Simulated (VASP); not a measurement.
# Cd2CuO3 (I4/mmm) in VASP: relaxation of cell and atoms with PBE

Aim: the relaxation of cell and atoms of Cd2CuO3 with PBE.

Program: VASP 6.6.1. These are calculated values, not measurements. Logs are shortened: lines on timing, memory, paths and dates and some standing lists are left out, and cuts for length are marked.

### 1 The crystal as given

The structure is tetragonal, space group I4/mmm (No. 139). The conventional cell has a = 3.410 Å, b = 3.410 Å, c = 14.460 Å, α = 90.00°, β = 90.00°, γ = 90.00°. Cd (site symmetry 4mm) is surrounded by 6 O at 2.41 to 2.50 Å. Cu (site symmetry 4/mmm) has 6 O at 2.31 to 2.41 Å as nearest neighbours. Around O (site symmetry 4mm) lie 1 Cu at 2.31 Å and 5 Cd at 2.41 to 2.50 Å. O (site symmetry 4/mmm) is surrounded by 4 Cu at 2.41 Å and 2 Cd at 2.41 Å.

The cell was built by a generator and needn't be a form met in nature.

### 2 Relaxation of cell and atoms, PBE

INCAR

```
SYSTEM = Cd2CuO3
PREC     = Normal         ! precision mode
ENCUT    = 520            ! plane-wave cutoff, eV
EDIFF    = 1E-4           ! SCF threshold, eV
ISMEAR   = 0              ! smearing method
SIGMA    = 0.15           ! smearing width, eV
LREAL    = .False.        ! projectors in reciprocal space
LASPH    = .True.         ! aspherical terms in the spheres
NELM     = 60             ! most SCF steps
ALGO     = Fast           ! electronic algorithm
ISIF     = 3              ! what is computed and relaxed
LWAVE    = .False.        ! write WAVECAR
LCHARG   = .False.        ! write CHGCAR
GGA      = PE             ! functional
IBRION   = 2              ! ionic algorithm
NSW      = 24             ! ionic steps
EDIFFG   = -0.08          ! ionic threshold
```

KPOINTS

```
Automatic mesh
0
Gamma
  6 6 6
  0 0 0
```

POSCAR

```
Cd2CuO3
1.0
   -1.7050000000      1.7050000000      7.2300000000
    1.7050000000     -1.7050000000      7.2300000000
    1.7050000000      1.7050000000     -7.2300000000
Cd Cu O
2 1 3
Direct
    0.3330000000      0.3330000000      0.0000000000
    0.6670000000      0.6670000000      0.0000000000
    0.0000000000      0.0000000000      0.0000000000
    0.1600000000      0.1600000000      0.0000000000
    0.8400000000      0.8400000000      0.0000000000
    0.5000000000      0.5000000000      0.0000000000
```

Potentials or basis: VASP PAW PBE potentials, release 64 (Cd, Cu, O).

Command:

```sh
$ cat potpaw_PBE.64/Cd/POTCAR potpaw_PBE.64/Cu/POTCAR potpaw_PBE.64/O/POTCAR > POTCAR
$ mpirun -np 1 vasp_std > vasp.out
```

OUTCAR:

```text
SYSTEM = Cd2CuO3
   PREC = Normal
   ENCUT = 520
   EDIFF = 1E-4
   ISMEAR = 0
   LREAL = .False.
   LASPH = .True.
   NELM = 60
   ISIF = 3
   GGA = PE
   IBRION = 2
   NSW = 24
   EDIFFG = -0.08

 ion  position               nearest neighbor table
   1  0.333  0.333  0.000-   5 2.41   5 2.41   5 2.41   5 2.41   6 2.41   4 2.50   2 3.40   2 3.40
                             2 3.40   2 3.40
   2  0.667  0.667  0.000-   4 2.41   4 2.41   4 2.41   4 2.41   6 2.41   5 2.50   1 3.40   1 3.40
                             1 3.40   1 3.40
   3  0.000  0.000  0.000-   4 2.31   5 2.31
   4  0.160  0.160  0.000-   3 2.31   2 2.41   2 2.41   2 2.41   2 2.41   1 2.50
   5  0.840  0.840  0.000-   3 2.31   1 2.41   1 2.41   1 2.41   1 2.41   2 2.50
   6  0.500  0.500  0.000-   1 2.41   2 2.41

  LATTYP: Found a body centered tetragonal cell.
 ALAT       =     3.4100000000
 C/A-ratio  =     4.2404692082

  Lattice vectors:

 A1 = (  -1.7050000000,   1.7050000000,   7.2300000000)
 A2 = (   1.7050000000,  -1.7050000000,   7.2300000000)
 A3 = (   1.7050000000,   1.7050000000,  -7.2300000000)

Analysis of symmetry for initial positions (statically):
=====================================================================
 Subroutine PRICEL returns:
 Original cell was already a primitive cell.

 Routine SETGRP: Setting up the symmetry group for a
 body centered tetragonal supercell.

 Subroutine GETGRP returns: Found 16 space group operations
 (whereof 16 operations were pure point group operations)
 out of a pool of 16 trial point group operations.

The static configuration has the point symmetry D_4h.

Analysis of symmetry for dynamics (positions and initial velocities):
=====================================================================
 Subroutine PRICEL returns:
 Original cell was already a primitive cell.

 Routine SETGRP: Setting up the symmetry group for a
 body centered tetragonal supercell.

 Subroutine GETGRP returns: Found 16 space group operations
 (whereof 16 operations were pure point group operations)
 out of a pool of 16 trial point group operations.

The dynamic configuration has the point symmetry D_4h.

 Subroutine INISYM returns: Found 16 space group operations
 (whereof 16 operations are pure point group operations),
 and found     1 'primitive' translations

----------------------------------------------------------------------------------------

                                     Primitive cell

  volume of cell :      84.0712

  direct lattice vectors                    reciprocal lattice vectors
    -1.705000000  1.705000000  7.230000000     0.000000000  0.293255132  0.069156293
     1.705000000 -1.705000000  7.230000000     0.293255132  0.000000000  0.069156293
     1.705000000  1.705000000 -7.230000000     0.293255132  0.293255132  0.000000000

  length of vectors
     7.621479515  7.621479515  7.621479515     0.301299129  0.301299129  0.414725385

  position of ions in fractional coordinates (direct lattice)
     0.333000000  0.333000000  0.000000000
     0.667000000  0.667000000  0.000000000
     0.000000000  0.000000000  0.000000000
     0.160000000  0.160000000  0.000000000
     0.840000000  0.840000000  0.000000000
     0.500000000  0.500000000  0.000000000

  ion indices of the primitive-cell ions
   primitive index   ion index
                 1           1
                 2           2
                 3           3
                 4           4
                 5           5
                 6           6

----------------------------------------------------------------------------------------

 KPOINTS: Automatic mesh

Automatic generation of k-mesh.
 Grid dimensions read from file:
 generate k-points for:    6    6    6

 Generating k-lattice:

  Cartesian coordinates                     Fractional coordinates (reciprocal lattice)
     0.000000000  0.048875855  0.011526049     0.166666667  0.000000000 -0.000000000
     0.048875855  0.000000000  0.011526049     0.000000000  0.166666667 -0.000000000
     0.048875855  0.048875855  0.000000000     0.000000000  0.000000000  0.166666667

  Length of vectors
     0.050216522  0.050216522  0.069120897

  Shift w.r.t. Gamma in fractional coordinates (k-lattice)
     0.000000000  0.000000000  0.000000000

 Subroutine IBZKPT returns following result:
 ===========================================

 Found     30 irreducible k-points:

 Following reciprocal coordinates:
            Coordinates               Weight
  0.000000  0.000000  0.000000      1.000000
  0.166667  0.000000 -0.000000      8.000000
  0.333333  0.000000  0.000000      8.000000
  0.500000  0.000000  0.000000      4.000000
  0.166667  0.166667 -0.000000      8.000000
  0.333333  0.166667 -0.000000     16.000000
[... 16 lines left out ...]
 -0.333333 -0.333333  0.166667      8.000000
 -0.166667 -0.333333  0.166667      8.000000
 [... further k-points ...]
   k-points           NKPTS =     30   k-points in BZ     NKDIM =     30   number of bands    NBANDS=     31
   number of dos      NEDOS =    301   number of ions     NIONS =      6
   total plane-waves  NPLWV = 110592
   dimension x,y,z NGX =    48 NGY =   48 NGZ =   48
   dimension x,y,z NGXF=    96 NGYF=   96 NGZF=   96
   ions per type =               2   1   3
   NGX,Y,Z   is equivalent  to a cutoff of  10.47, 10.47, 10.47 a.u.
   NGXF,Y,Z  is equivalent  to a cutoff of  20.94, 20.94, 20.94 a.u.
 SYSTEM =  Cd2CuO3
   PREC   = normal    normal or accurate (medium, high low for compatibility)
   ISTART =      0    job   : 0-new  1-cont  2-samecut
   ICHARG =      2    charge: 1-file 2-atom 10-const
   ISPIN  =      1    spin polarized calculation?
   LNONCOLLINEAR =      F non collinear calculations
   LSORBIT =      F    spin-orbit coupling
   LASPH  =      T    aspherical Exc in radial PAW
   ENCUT  =  520.0 eV  38.22 Ry    6.18 a.u.  14.17 14.17 14.17*2*pi/ulx,y,z
   NELM   =     60;   NELMIN=  2; NELMDL= -5     # of ELM steps
   EDIFF  = 0.1E-03   stopping-criterion for ELM
   LREAL  =      F    real-space projection
   EDIFFG = -.8E-01   stopping-criterion for IOM
   NSW    =     24    number of steps for IOM
   IBRION =      2    ionic relax: 0-MD 1-quasi-New 2-CG
   NFREE  =      1    steps in history (QN), initial steepest desc. (CG)
   ISIF   =      3    stress and relaxation
   ISYM   =      2    0-nonsym 1-usesym 2-fastsym
   POTIM  = 0.5000    time-step for ionic-motion
   TEBEG  =    0.0;   TEEND  =   0.0 temperature during run
   PSTRESS=    0.0 pullay stress
   NELECT =      53.0000    total number of electrons
   NUPDOWN=      -1.0000    fix difference up-down
   EMIN   =  10.00;   EMAX   =-10.00  energy-range for DOS
   EFERMI =   0.00;   METHOD = LEGACY
   ISMEAR =     0;   SIGMA  =   0.15  broadening in eV -4-tet -1-fermi 0-gaus
   EFERMI_NEDOS =   21; number of points for ismear=-14 and -15
   IALGO  =     68    algorithm
   IMIX   =      4    mixing-type and parameters
     AMIX     =   0.40;   BMIX     =  1.00
     AMIX_MAG =   1.60;   BMIX_MAG =  1.00
  volume/ion in A,a.u.               =      14.01        94.56
  Fermi-wavevector in a.u.,A,eV,Ry     =   1.403733  2.652670 26.809813  1.970466
  Thomas-Fermi vector in A             =   2.526365
   LORBIT       =      0    0 simple, 1 ext, 2 COOP (PROOUT), +10 PAW based schemes
   GGA     = PE    functional components
   LHFCALC =     F    Hartree Fock is set to
   AEXX    =    0.0000 exact exchange contribution
   IVDW    =     0    specifies the selected vdW correction
   LEPSILON=     F    determine dielectric tensor
   LRPA    =     F    only Hartree local field effects (RPA)
 conjugate gradient relaxation of ions
 non-spin polarized calculation
 RMM-DIIS sequential band-by-band and
 Gauss-broadening in eV      SIGMA  =   0.15
  energy-cutoff  :      520.00
  volume of cell :       84.07
 maximum number of plane-waves:      2278
   NGX = 29   NGY = 29   NGZ = 29

--------------------------------------- Ionic step        1  -------------------------------------------

 number of electron      53.0000012 magnetization

 Free energy of the ion-electron system (eV)
  ---------------------------------------------------
  ext. energy  EPLUGINS =         0.00000000
  ---------------------------------------------------
  free energy    TOTEN  =       -23.98186078 eV

  energy without entropy =      -23.93101700  energy(sigma->0) =      -23.95643889

------------------------ aborting loop because EDIFF is reached ----------------------------------------

  FORCE on cell =-STRESS in cart. coord.  units (eV):
  Direction    XX          YY          ZZ          XY          YZ          ZX
  --------------------------------------------------------------------------------------
  -------------------------------------------------------------------------------------
  Total       -5.7331661     -5.7331661     -6.7834572      0.0000000     -0.0000000      0.0000000
  in kB     -109.2592082   -109.2592082   -129.2750213      0.0000000     -0.0000000      0.0000000
  external PRESSURE =    -115.9311459 kB  Pullay stress =       0.0000000 kB
[... 101 lines left out ...]
  FREE ENERGIE OF THE ION-ELECTRON SYSTEM (eV)
  ---------------------------------------------------
  free  energy   TOTEN  =       -24.3826495342 eV

  energy  without entropy=      -24.3356199511  energy(sigma->0) =      -24.35913474

[... ionic steps 4 to 7 ...]

--------------------------------------- Ionic step        8  -------------------------------------------

 number of electron      53.0000008 magnetization

------------------------ aborting loop because EDIFF is reached ----------------------------------------

  FORCE on cell =-STRESS in cart. coord.  units (eV):
  Direction    XX          YY          ZZ          XY          YZ          ZX
  --------------------------------------------------------------------------------------
  -------------------------------------------------------------------------------------
  Total       -1.0315896     -1.0315896     -1.1463184      0.0000000      0.0000000      0.0000000
  in kB      -21.7275976    -21.7275976    -24.1440448      0.0000000      0.0000000      0.0000000
  external PRESSURE =     -22.5330800 kB  Pullay stress =       0.0000000 kB
[... 65 lines left out ...]
  energy  without entropy=      -24.3814127234  energy(sigma->0) =      -24.40325089

--------------------------------------- Ionic step       10  -------------------------------------------

 number of electron      52.9999995 magnetization

 Free energy of the ion-electron system (eV)
  ---------------------------------------------------
  ext. energy  EPLUGINS =         0.00000000
  ---------------------------------------------------
  free energy    TOTEN  =       -24.42459432 eV

  energy without entropy =      -24.38249010  energy(sigma->0) =      -24.40354221

 E-fermi :   3.1103     XC(G=0): -11.6037

 val. band max:        3.0903429080   @ k =  -0.3333   0.3333   0.3333
 cond. band min:       3.1175143969   @ k =  -0.3333   0.3333   0.1667
 fundamental gap:      0.0271714889
 Fermi energy:         3.1102666374

 k-point     1 :       0.0000    0.0000    0.0000
  band No.  band energies     occupation
      1     -15.0709      2.00000
      2     -14.6356      2.00000
      3     -14.0198      2.00000
      4      -4.6899      2.00000
      5      -4.6432      2.00000
      6      -4.4460      2.00000
[... 805 lines left out ...]
     30       8.1329      0.00000
     31      11.4989      0.00000

 [... further k-points ...]

------------------------ aborting loop because EDIFF is reached ----------------------------------------

  FORCE on cell =-STRESS in cart. coord.  units (eV):
  Direction    XX          YY          ZZ          XY          YZ          ZX
  --------------------------------------------------------------------------------------
  -------------------------------------------------------------------------------------
  Total        0.3460984      0.3460984      0.4441381      0.0000000     -0.0000000      0.0000000
  in kB        7.4305313      7.4305313      9.5353854      0.0000000     -0.0000000      0.0000000
  external PRESSURE =       8.1321493 kB  Pullay stress =       0.0000000 kB
[... 21 lines left out ...]
  FREE ENERGIE OF THE ION-ELECTRON SYSTEM (eV)
  ---------------------------------------------------
  free  energy   TOTEN  =       -24.4245943188 eV

  energy  without entropy=      -24.3824901044  energy(sigma->0) =      -24.40354221

 reached required accuracy - stopping structural energy minimisation
```

Run time: 11 min. Hardware: 1 thread of Intel Xeon Platinum 8488C (Sapphire Rapids), shared host; peak memory 0.4 GiB.

Results:

```yaml
Free_energy: -24.4246 eV
Relaxed_volume: 12.44 Å³/atom
Relaxed_cell: a = 7.159 Å, b = 7.159 Å, c = 7.159 Å, α = 153.17°, β = 153.17°, γ = 38.31°
Space_group_after_relaxing_to_0.05_Å: I4/mmm (No. 139)
Energy_gained_by_relaxing: 73.8 meV/atom
Ionic_steps: 10
Pressure_after_relaxing: 0.8 GPa
Largest_force_after_relaxing: 0.072 eV/Å
Band_gap_on_the_k_mesh: none (metal or under the smearing width)
```

Forces on the atoms (eV/Å):
```
Cd   0.000  0.000  0.008
Cd   0.000  0.000 -0.008
Cu   0.000  0.000  0.000
O    0.000  0.000  0.072
O    0.000  0.000 -0.072
O    0.000  0.000  0.000
```

Stress tensor (GPa, compression positive):
```
0.74 0.00 0.00
0.00 0.74 0.00
0.00 0.00 0.95
```

Step by step:
```csv
step,energy change (eV),largest force (eV/Å),pressure (GPa),volume (Å³)
1,0.0000,0.5635,-11.59,84.07
2,-0.3669,0.3284,5.32,72.33
3,-0.4008,0.2968,0.37,74.70
4,-0.4199,0.2605,0.02,74.73
5,-0.4325,0.2801,0.83,74.78
6,-0.4329,0.1869,0.29,74.78
7,-0.4405,0.1172,0.88,75.10
8,-0.4343,0.1464,-2.25,76.07
9,-0.4432,0.0326,-0.83,75.48
10,-0.4427,0.0719,0.81,74.63
```

Final structure:
```xyz
6
Lattice="-1.6610 1.6610 6.7622 1.6610 -1.6610 6.7622 1.6610 1.6610 -6.7622" Properties=species:S:1:pos:R:3 pbc="T T T"
Cd    0.0000    0.0000    4.5395
Cd    0.0000    0.0000    8.9849
Cu    0.0000    0.0000    0.0000
O     0.0000    0.0000    2.0727
O     0.0000    0.0000   11.4517
O     0.0000    0.0000    6.7622
```

Caveat: the k mesh is coarse (spacing up to 0.43 Å⁻¹), so the values aren't converged; an odd number of electrons without spin polarisation forces a metal; a magnetic or distorted state may lie lower; the run has no spin polarisation; semilocal functionals often make such compounds metallic where correlation or magnetic order opens a gap, which also shifts bond lengths; the relaxation stopped at a loose force limit of 0.08 eV/Å, so its end isn't a converged minimum.
